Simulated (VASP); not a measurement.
A run of VASP 6.6.1 is set up as follows.

Contents of INCAR:

```
ALGO = Normal
EDIFF = 1E-6
EDIFFG = -0.005
ENCUT = 520
IBRION = 2
ISIF = 2
ISMEAR = 0
LASPH = T
LCHARG = F
LMIXTAU = T
LREAL = F
LWAVE = F
METAGGA = R2SCAN
NELM = 60
NSW = 60
PREC = Accurate
SIGMA = 0.05
```

KPOINTS

```
k-points
0
Gamma
  1 1 1
```

The input POSCAR:

```
SiF4
1.0
   10.0000000000      0.0000000000      0.0000000000
    0.0000000000     10.5000000000      0.0000000000
    0.0000000000      0.0000000000     11.0000000000
Si F
1 4
Direct
    0.5000000000      0.5000000000      0.5000000000
    0.5912806000      0.5869339048      0.5829823636
    0.4087194000      0.4130660952      0.5829823636
    0.4087194000      0.5869339048      0.4170176364
    0.5912806000      0.4130660952      0.4170176364
```

Potentials or basis: VASP PAW PBE potentials, release 64 (Si, F).

Run with:

```console
$ cat potpaw_PBE.64/Si/POTCAR potpaw_PBE.64/F/POTCAR > POTCAR
$ mpirun -np 1 vasp_std > vasp.out
```

Task: Predict the gap between the frontier levels.

Result: 10.41 eV.

Task: What does it give for the energy gained by relaxing?

Result: 3.6 meV/atom.

Final structure:
```
Si F
1.0
    10.00000    0.00000    0.00000
     0.00000   10.50000    0.00000
     0.00000    0.00000   11.00000
Si F
1 4
Cartesian
  5.0000 5.2500 5.5000
  5.9044 6.1543 6.4043
  4.0957 4.3457 6.4043
  4.0957 6.1543 4.5957
  5.9044 4.3457 4.5957
```

Caveat: the PAW data sets were made with another functional, which shifts forces and pressure a little. r2SCAN opens gaps a little over a GGA but as a rule still falls short of measured ones.

Run time: the r2SCAN relaxation behind this (5 atoms in its input) took 11 min of wall time on one MPI rank of Intel Xeon 6975P-C (Granite Rapids). The host was shared, so the time is rough.
